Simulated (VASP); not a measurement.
Output of a VASP run:

**OSZICAR**
```
       N       E                     dE             d eps       ncg     rms          rms(c)
DAV:   1    -0.657888417861E+03   -0.65789E+03   -0.84562E+00   632   0.811E+00    0.412E+00
DAV:   2    -0.657915122155E+03   -0.26704E-01   -0.14816E-01   698   0.896E-01    0.251E+00
DAV:   3    -0.657898725099E+03    0.16397E-01   -0.17916E-02   704   0.331E-01    0.137E+00
DAV:   4    -0.657893904214E+03    0.48209E-02   -0.49599E-03   690   0.180E-01    0.733E-01
DAV:   5    -0.657892552236E+03    0.13520E-02   -0.11498E-03   706   0.894E-02    0.395E-01
DAV:   6    -0.657892156462E+03    0.39577E-03   -0.27567E-04   682   0.450E-02    0.214E-01
DAV:   7    -0.657892040327E+03    0.11614E-03   -0.70502E-05   698   0.235E-02    0.117E-01
DAV:   8    -0.657892006156E+03    0.34171E-04   -0.16481E-05   412   0.121E-02    0.653E-02
DAV:   9    -0.657891996561E+03    0.95942E-05   -0.66747E-06   388   0.846E-03
   1 F= -.65789200E+03 E0= -.65789200E+03  d E =-.252694E-12  mag=     3.0000
```

### OUTCAR
```
------------------------ aborting loop because EDIFF is reached ----------------------------------------
  volume of cell :      365.00
      direct lattice vectors                 reciprocal lattice vectors
     7.146555159  0.000000000  0.000000000     0.139927556  0.000000000  0.000000000
     0.000000000  7.146555159  0.000000000     0.000000000  0.139927556  0.000000000
     0.000000000  0.000000000  7.146555159     0.000000000  0.000000000  0.139927556
 POSITION                                       TOTAL-FORCE (eV/Angst)
 -----------------------------------------------------------------------------------
      3.55925      0.00451      0.00508        -0.035662      0.036628      0.034393
      4.43930      0.91911      0.91951         0.045555     -0.056795     -0.057233
      5.33432      1.81086      0.02977        -0.008194      0.008173      0.016127
      6.22612      2.70570      0.91960         0.052945     -0.038991     -0.058593
      5.33430      0.02942      1.81121        -0.008082      0.012364      0.010066
      6.22612      0.91911      2.70609         0.053443     -0.054981     -0.036111
      7.13085      0.01439      0.01469        -0.014441      0.015213      0.023730
      0.87166      0.89976      0.90017         0.023775     -0.023539     -0.025439
      1.75424      1.78832      7.14316         0.007630      0.021077      0.034758
      2.64099      2.67146      0.86759        -0.013608      0.009303     -0.028705
      3.56256      3.58260      0.00262        -0.010207      0.012624      0.024023
      4.47372      4.50431      0.86762        -0.009109      0.009244     -0.029298
      5.35693      5.39093      7.14317        -0.026219     -0.006954      0.033274
      6.24539      6.27354      0.90013         0.026371     -0.021834     -0.023399
      1.75427      7.14278      1.78865         0.001757      0.027439      0.027314
      2.64104      0.86705      2.67185        -0.013726     -0.026444      0.010082
      3.44459      1.74861      1.74904        -0.048472      0.093388      0.093454
      5.39645      3.70058      1.74920        -0.090262      0.045851      0.089829
      6.27805      4.50417      2.67197         0.030560      0.014869      0.008993
      3.56276      0.00213      3.58303        -0.017217      0.022208      0.008972
      4.47372      0.86703      4.50467        -0.002379     -0.023314      0.014678
      5.39650      1.74884      3.70103        -0.092666      0.085613      0.043616
      6.27811      2.67156      4.50454         0.029990      0.005056      0.021758
      5.35702      7.14281      5.39145        -0.027803      0.028438     -0.006447
      6.24562      0.89970      6.27403         0.019200     -0.017296     -0.028163
      7.14063      3.58591      0.00503        -0.034971      0.034973      0.040954
      0.87847      4.47481      0.87260         0.024257     -0.028389     -0.000922
      1.78176      5.36334      7.13631        -0.018188      0.021270      0.034048
      2.67026      6.26671      0.87256         0.031533     -0.026555     -0.000898
      7.11581      1.81082      1.81126        -0.013082      0.009631      0.009793
      0.88435      2.68030      2.68071         0.025542     -0.010135     -0.007828
      1.74893      3.59165      1.75925        -0.022999     -0.013456     -0.021771
      2.63102      4.51430      2.56238         0.091564     -0.097669     -0.034157
      3.55353      5.39621      1.75918         0.014424      0.028270     -0.020118
      4.46494      6.26090      2.68073         0.011624     -0.025690     -0.010118
      7.14059      0.00467      3.58652        -0.035652      0.033906      0.027008
      0.87841      0.87223      4.47516         0.030609     -0.000988     -0.024042
      1.74900      1.75869      3.59202        -0.023617     -0.019231     -0.014568
      2.63118      2.56192      4.51445         0.089656     -0.034630     -0.085509
      4.58331      4.51427      4.51448         0.036844     -0.095969     -0.083954
      5.38666      5.39629      3.59214         0.014399      0.026115     -0.017185
      6.27305      6.26685      4.47527         0.004229     -0.029815     -0.024065
      1.78178      7.13597      5.36374        -0.016874      0.028741      0.019677
      2.67047      0.87200      6.26714         0.024837      0.004791     -0.027094
      3.55373      1.75868      5.39672         0.007203     -0.020310      0.022319
      4.46481      2.68037      6.26135         0.015114     -0.013070     -0.026296
      5.38650      3.59149      5.39675         0.016033     -0.006525      0.020498
      6.27305      4.47467      6.26730        -0.000004     -0.024915     -0.030482
      0.00230      5.39090      1.78879        -0.026668     -0.002479      0.021415
      0.88733      6.25779      2.67767         0.026332     -0.022586     -0.032814
      7.14309      3.58252      3.58310        -0.022933      0.015134      0.008273
      0.91175      4.45193      4.45234         0.012115     -0.005531      0.000741
      1.80157      5.34356      3.55748        -0.055982      0.060599      0.043122
      2.69336      6.23347      4.45224         0.001267     -0.014790      0.003535
      0.00253      1.78844      5.39133        -0.031311      0.020329     -0.000959
      0.88755      2.67728      6.25845         0.019663     -0.034460     -0.035997
      1.80157      3.55701      5.34413        -0.051701      0.045470      0.055191
      2.69335      4.45200      6.23402         0.001146     -0.005932     -0.019397
      3.58831      5.34375      5.34419        -0.047946      0.053930      0.051797
      4.46800      6.25783      6.25836         0.037160     -0.024026     -0.028689
      0.00919      5.36338      5.36400        -0.025511      0.020037      0.014382
      0.89620      6.24910      6.24954         0.020505     -0.025058     -0.027036
...
```
(Selected blocks of OUTCAR.)

File POSCAR:
```
C62Ge
1
    7.1465551589     0.0000000000     0.0000000000
    0.0000000000     7.1465551589     0.0000000000
    0.0000000000     0.0000000000     7.1465551589
C Ge
62 1
Direct
  0.4980364808   0.0006310492   0.0007111367
  0.6211807418   0.1286084701   0.1286643239
  0.7464184671   0.2533885793   0.0041661245
  0.8712054339   0.3786020598   0.1286775702
  0.7464150290   0.0041166982   0.2534378563
  0.8712055805   0.1286083496   0.3786559345
  0.9978027653   0.0020133452   0.0020560619
  0.1219686308   0.1259008458   0.1259592140
  0.2454671007   0.2502346928   0.9995256217
  0.3695470185   0.3738107537   0.1214004084
  0.4984998243   0.5013049300   0.0003661451
  0.6259968406   0.6302770356   0.1214034159
  0.7495827468   0.7543401654   0.9995264353
  0.8739022888   0.8778404378   0.1259530142
  0.2454703894   0.9994723691   0.2502821092
  0.3695548229   0.1213239296   0.3738649949
  0.4819932516   0.2446793061   0.2447391066
  0.7551120201   0.5178132309   0.2447614197
  0.8784719831   0.6302570582   0.3738826767
  0.4985289383   0.0002974439   0.5013646990
  0.6259969202   0.1213214826   0.6303273266
  0.7551185003   0.2447112578   0.5178757785
  0.8784801326   0.3738247815   0.6303097529
  0.7495945416   0.9994752599   0.7544121410
  0.8739339690   0.1258927703   0.8779100748
  0.9991715372   0.5017675378   0.0007034965
  0.1229214801   0.6261495561   0.1221002904
  0.2493168530   0.7504794475   0.9985664796
  0.3736432144   0.8768856447   0.1220950402
  0.9956980912   0.2533834104   0.2534454756
  0.1237445206   0.3750477274   0.3751047362
  0.2447231810   0.5025707141   0.2461681364
  0.3681526993   0.6316744535   0.3585472553
  0.4972367022   0.7550789774   0.2461578988
  0.6247688392   0.8760727502   0.3751086182
  0.9991650321   0.0006541283   0.5018532427
  0.1229143656   0.1220488512   0.6261977648
  0.2447330594   0.2460885578   0.5026220215
  0.3681747487   0.3584834186   0.6316955502
  0.6413306719   0.6316709713   0.6317007864
  0.7537425610   0.7550892763   0.5026395724
  0.8777730727   0.8769049702   0.6262140370
  0.2493194346   0.9985193433   0.7505345279
  0.3736718087   0.1220172810   0.8769459235
  0.4972650699   0.2460884294   0.7551504896
  0.6247505671   0.3750570147   0.8761350624
  0.7537203846   0.5025482739   0.7551543019
  0.8777730912   0.6261292809   0.8769683789
  0.0003224784   0.7543358657   0.2503011911
  0.1241619903   0.8756373215   0.3746803686
  0.9995145140   0.5012928007   0.5013746318
  0.1275795925   0.6229473673   0.6230050699
  0.2520887851   0.7477114726   0.4977898429
  0.3768755772   0.8722343350   0.6229909887
  0.0003538379   0.2502522381   0.7543959593
  0.1241932183   0.3746247179   0.8757302208
  0.2520890088   0.4977237793   0.7477908088
  0.3768738662   0.6229580739   0.8723110569
  0.5021039916   0.7477379558   0.7478001280
  0.6251961055   0.8756424973   0.8757176371
  0.0012855858   0.7504844652   0.7505713875
  0.1254031742   0.8744216008   0.8744831387
  0.5614698710   0.4383531899   0.4384251410
```

**Question.** Write an INCAR and KPOINTS that could have produced this output.

**Answer.** Several could match; the one computed here: the input of the run itself, HSE06 screened hybrid, plane waves, VASP's PBE PAW potentials (set 64).

File KPOINTS:
```
Automatic mesh
0
Gamma
1 1 1
0 0 0
```

### INCAR
```
LASPH=.True.
LHFCALC=.True.
LMAXMIX=4   # l cut-off of mixed one-centre charges
ALGO=Normal
PREC=Normal
EDIFF=1E-5   # SCF stop (eV)
SYSTEM=C62Ge
NELMIN=4
ISYM=0
LCHARG=.False.
NELECT=251.0
ISMEAR=0   # Gaussian
NELM=50
HFSCREEN=0.2
LORBIT=10
ENCUT=400
LREAL=Auto   # projection in real space or not
GGA=PE   # PBE
PRECFOCK=Fast
LWAVE=.False.
MAGMOM=63*0.0476
NUPDOWN=3
ISIF=0
AEXX=0.25
ISPIN=2
SIGMA=0.05
```

POTCAR, in this order: C Ge (PBE.64 set). Program: vasp_gam. Read from the step before: WAVECAR.

The cell is charged, with a uniform compensating background. The supercell is sampled at Γ alone, which is coarse: total energies, pressure and levels can be off, energies of defects by several tenths of an eV.

The cell is a supercell with a defect, built from C (diamond): Ge_C-vac_C, charge +1. The cell's shape comes from a PBE relaxation.
